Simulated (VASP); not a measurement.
A cell of PbTe (rock salt) near equilibrium:

```
PbTe
1.0
    0.00000     3.22064     3.22064
    3.22064     0.00000     3.22064
    3.22064     3.22064     0.00000
Te Pb
1 1
Direct
  0.50000   0.50000   0.50000
  0.00000   0.00000   0.00000
```

Method: PBEsol GGA, VASP's PBE PAW potentials (set 64) (plane waves; VASP 6.6.1).

Unless said otherwise, spin-orbit coupling is left out, though it shifts the bands of the heavy elements here.

| run | ΔE (meV/atom) | σxx | σyy | σzz | largest shear component, with its sign (GPa) | gap (eV) |
|---|---|---|---|---|---|---|
| as it is | 0.0 | 0.03 | 0.03 | 0.03 | 0.00 | 0.65 |
| after one change | 15.1 | -2.31 | -2.31 | -2.31 | 0.00 | 0.77 |
Stress is in GPa, positive when the cell is compressed; gaps are those on the k-mesh, and 0.00 means metallic.

**Question.** Name the change that produced these shifts.
(A) uniaxial strain of +2.0 % along z
(B) biaxial strain of -0.5 % in the yz plane
(C) isotropic strain of -3.0 %
(D) isotropic strain of +2.0 %

**Answer.** D, isotropic strain of +2.0 %

The compound is PbTe in the rock salt structure.
